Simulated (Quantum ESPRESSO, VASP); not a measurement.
One structure in several programs: CeB₂Ir₃ (P6/mmm, 6 atoms in the cell)

Self-consistent single point, at a second geometry (lattice scaled by 0.98). First geometry:

```
CeB2Ir3
1.0
    5.56913     0.00000     0.00000
   -2.78457     4.82301     0.00000
    0.00000     0.00000     3.04933
Ce B Ir
1 2 3
Direct
  0.00000   0.00000   0.00000
  0.66667   0.33333   0.00000
  0.33333   0.66667   0.00000
  0.50000   0.50000   0.50000
  0.00000   0.50000   0.50000
  0.50000   0.00000   0.50000
```
Moments meant for the start (each program seeds them in its own way; μB, in the order of the atoms Ce B B Ir Ir Ir): 1.0 0.0 0.0 0.0 0.0 0.0.

Shared settings, as Quantum ESPRESSO writes them: occupations = smearing; smearing = fermi-dirac; degauss = 0.0036749 Ry; nspin = 2; K_POINTS = automatic 5 5 8 0 0 0. Potentials and cutoffs stand in the table.

| code | model | ΔF from the first geometry (meV/atom) | pressure (GPa) | size of the net moment (μB/atom) | cutoff |
|---|---|---|---|---|---|
| Quantum ESPRESSO | LDA (PZ), SSSP 1.1.2 efficiency (PBE) pseudopotentials | -6.7 | 6.97 | 0.00 | 50 Ry |
| VASP | LDA (PZ), VASP's LDA PAW potentials (set 64) | -6.3 | 7.30 | 0.02 | 400 eV |

On Quantum ESPRESSO's run: spin-orbit coupling is off. The starting moments vanished: the run ended non-magnetic, which need not be the lowest state. The f electrons are in the valence without U or exact exchange, which can misplace them near the Fermi level. Spin-orbit terms, which matter for f shells, are left out.

The spread over the programs that give each value: ΔF from the first geometry within 0.4 meV/atom; pressure within 0.33 GPa; size of the net moment within 0.02 μB/atom.

VASP's run is marked for a possible Pulay error in its stress at this cutoff; no cutoff test was made.

The starting cell comes from a database of computed structures (which also holds hypothetical and non-ambient phases and stackings), without a prior relaxation at this level. For this run, on top of that: lattice scaled by 0.98.

Left out of this page: unnamed code (with a known weakness of the program).
